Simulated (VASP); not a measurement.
Level of theory: r2SCAN meta-GGA, VASP's PBE PAW potentials (set 64) (plane waves; VASP).

The input files of a VASP run:

**INCAR**
```
SYSTEM = Sn
PREC = Accurate
ENCUT = 520
EDIFF = 1E-6
NELM = 100
ALGO = Normal
LREAL = .FALSE.
LASPH = .TRUE.
ISMEAR = 1
SIGMA = 0.1
METAGGA = R2SCAN
LMIXTAU = .TRUE.
LMAXMIX = 4
LWAVE = .FALSE.
LCHARG = .FALSE.
IBRION = 2
ISIF = 3
NSW = 60
EDIFFG = -0.01
```

File POSCAR:
```
Sn
1
   -0.0000000000     3.2837774093     3.2837774093
    3.2837774093    -0.0000000000     3.2837774093
    3.2837774093     3.2837774093    -0.0000000000
Sn
2
Direct
  0.0000000000   0.0000000000   0.0000000000
  0.2500000000   0.2500000000   0.2500000000
```

File KPOINTS:
```
Automatic mesh
0
Gamma
9 9 9
0 0 0
```

POTCAR, in this order: Sn_d (PBE.64 set). Program: vasp_std.

What VASP printed:

File OSZICAR:
```
       N       E                     dE             d eps       ncg     rms          rms(c)
DAV:   1     0.165608952616E+03    0.16561E+03   -0.15265E+04  1260   0.224E+03
DAV:   2    -0.338215724510E+02   -0.19943E+03   -0.19716E+03  1260   0.447E+02
DAV:   3    -0.530450735944E+02   -0.19224E+02   -0.19085E+02  1414   0.149E+02
DAV:   4    -0.536890454921E+02   -0.64397E+00   -0.64333E+00  1436   0.295E+01
DAV:   5    -0.537156493976E+02   -0.26604E-01   -0.26603E-01  1696   0.552E+00    0.473E+00
DAV:   6    -0.496124317073E+02    0.41032E+01   -0.14008E+00  1384   0.219E+01    0.227E+00
DAV:   7    -0.490197910071E+02    0.59264E+00   -0.51403E-01  1328   0.896E+00    0.896E-01
DAV:   8    -0.495493919884E+02   -0.52960E+00   -0.37859E-01  1266   0.596E+00    0.381E-01
DAV:   9    -0.494794692521E+02    0.69923E-01   -0.21888E-02  1286   0.137E+00    0.262E-01
DAV:  10    -0.494774495773E+02    0.20197E-02   -0.28411E-03  1312   0.564E-01    0.232E-01
DAV:  11    -0.494831992768E+02   -0.57497E-02   -0.52153E-03  1272   0.816E-01    0.479E-02
DAV:  12    -0.494903562482E+02   -0.71570E-02   -0.24692E-03  1266   0.548E-01    0.300E-02
DAV:  13    -0.494909409289E+02   -0.58468E-03   -0.14001E-04  1390   0.109E-01    0.259E-02
DAV:  14    -0.494916101644E+02   -0.66924E-03   -0.35917E-04  1260   0.216E-01    0.631E-03
DAV:  15    -0.494915781471E+02    0.32017E-04   -0.37079E-05  1292   0.672E-02    0.366E-03
DAV:  16    -0.494916311032E+02   -0.52956E-04   -0.22968E-05  1260   0.440E-02    0.122E-03
DAV:  17    -0.494916366980E+02   -0.55949E-05   -0.14055E-06  1034   0.145E-02    0.158E-03
DAV:  18    -0.494916366397E+02    0.58327E-07   -0.56916E-08   658   0.362E-03
   1 F= -.49491637E+02 E0= -.49491613E+02  d E =-.494916E+02
       N       E                     dE             d eps       ncg     rms          rms(c)
DAV:   1    -0.494932665525E+02   -0.16299E-02   -0.36526E-02  1394   0.337E+00    0.217E-01
DAV:   2    -0.494919496226E+02    0.13169E-02   -0.22649E-03  1610   0.834E-01    0.988E-02
DAV:   3    -0.494916260496E+02    0.32357E-03   -0.91673E-04  1624   0.511E-01    0.158E-02
DAV:   4    -0.494915855273E+02    0.40522E-04   -0.10181E-04  1260   0.105E-01    0.364E-03
DAV:   5    -0.494916462061E+02   -0.60679E-04   -0.26871E-05  1260   0.514E-02    0.225E-03
DAV:   6    -0.494916230286E+02    0.23177E-04   -0.11416E-05  1260   0.357E-02    0.247E-03
DAV:   7    -0.494916416744E+02   -0.18646E-04   -0.32454E-06   980   0.190E-02    0.849E-04
DAV:   8    -0.494916461505E+02   -0.44761E-05   -0.18487E-06   978   0.138E-02    0.227E-04
DAV:   9    -0.494916474507E+02   -0.13003E-05   -0.18006E-07   630   0.642E-03    0.382E-04
DAV:  10    -0.494916469294E+02    0.52133E-06   -0.40536E-08   630   0.292E-03
   2 F= -.49491647E+02 E0= -.49491626E+02  d E =-.102897E-04
```

**OUTCAR**
```
------------------------ aborting loop because EDIFF is reached ----------------------------------------
  FORCE on cell =-STRESS in cart. coord.  units (eV):
  Direction    XX          YY          ZZ          XY          YZ          ZX
  --------------------------------------------------------------------------------------
  Total        0.0158843      0.0158843      0.0158843      0.0000000      0.0000000     -0.0000000
  in kB        0.3602027      0.3602027      0.3602027      0.0000000      0.0000000     -0.0000000
  external PRESSURE =       0.3602027 kB  Pullay stress =       0.0000000 kB
  volume of cell :       70.65
      direct lattice vectors                 reciprocal lattice vectors
     0.000000000  3.281211784  3.281211784    -0.152382727  0.152382727  0.152382727
     3.281211784 -0.000000000  3.281211784     0.152382727 -0.152382727  0.152382727
     3.281211784  3.281211784 -0.000000000     0.152382727  0.152382727 -0.152382727
 POSITION                                       TOTAL-FORCE (eV/Angst)
 -----------------------------------------------------------------------------------
      6.56242      3.28121      3.28121        -0.000000     -0.000000     -0.000000
      1.64061      1.64061      1.64061         0.000000      0.000000      0.000000
 -----------------------------------------------------------------------------------
    total drift:                                0.000000      0.000000      0.000000
  FREE ENERGIE OF THE ION-ELECTRON SYSTEM (eV)
  ---------------------------------------------------
  free  energy   TOTEN  =       -49.4916469294 eV

  energy  without entropy=      -49.4915845107  energy(sigma->0) =      -49.49162612

 reached required accuracy - stopping structural energy minimisation
```
(Selected blocks of OUTCAR.)

CONTCAR:
```
Sn
   1.00000000000000
     0.0000000000000000    3.2812117844212447    3.2812117844212447
     3.2812117844212447   -0.0000000000000000    3.2812117844212447
     3.2812117844212447    3.2812117844212447   -0.0000000000000000
  Sn
     2
Direct
     0.0000000000000000    1.0000000000000000    1.0000000000000000
     0.2500000000000000    0.2500000000000000    0.2500000000000000
```

OUTCAR:
```
 val. band max:        5.2330311930   @ k =   0.0000   0.0000   0.0000

 cond. band min:       5.3157917602   @ k =   0.4444   0.0000   0.0000


 Fermi energy:         5.2430650055

 k-point     1 :       0.0000    0.0000    0.0000
  band No.  band energies     occupation
      1     -17.1104      2.00000
      2     -17.1104      2.00000
      3     -17.1104      2.00000
      4     -17.0484      2.00000
      5     -17.0484      2.00000
      6     -16.7519      2.00000
      7     -16.7519      2.00000
      8     -16.7519      2.00000
      9     -16.7364      2.00000
     10     -16.7364      2.00000
     11      -5.6748      2.00000
     12       4.6244      2.00000
     13       5.2330      1.16904
     14       5.2330      1.16888
     15       5.2330      1.16888
     16       7.4468      0.00000
     17       7.4468      0.00000
     18       7.4468      0.00000

 k-point     2 :       0.1111    0.0000    0.0000
  band No.  band energies     occupation
      1     -17.1189      2.00000
      2     -17.1189      2.00000
      3     -17.1075      2.00000
      4     -17.0363      2.00000
      5     -17.0363      2.00000
      6     -16.7674      2.00000
      7     -16.7674      2.00000
      8     -16.7554      2.00000
      9     -16.7229      2.00000
     10     -16.7229      2.00000
     11      -5.5530      2.00000
     12       3.2066      2.00000
     13       4.9996      2.00309
     14       4.9996      2.00309
     15       5.8462     -0.00000
     16       7.7503      0.00000
     17       7.7503      0.00000
     18       8.0155      0.00000

 k-point     3 :       0.2222    0.0000    0.0000
  band No.  band energies     occupation
      1     -17.1324      2.00000
      2     -17.1324      2.00000
      3     -17.1001      2.00000
      4     -17.0147      2.00000
      5     -17.0147      2.00000
      6     -16.7863      2.00000
      7     -16.7862      2.00000
      8     -16.7647      2.00000
      9     -16.7089      2.00000
...
```

Unless said otherwise, spin-orbit coupling is left out, though it shifts the bands of the heavy elements here.

The compound is Sn in the diamond structure, grey tin, stable below 13 °C. This run relaxes it. There is no gap here: the threefold level at Γ is only partly filled, so the printed "val. band max" and "cond. band min" don't bound a real gap. Symmetry was kept, so distortions that lower it aren't found. The start is the result of an earlier pass.
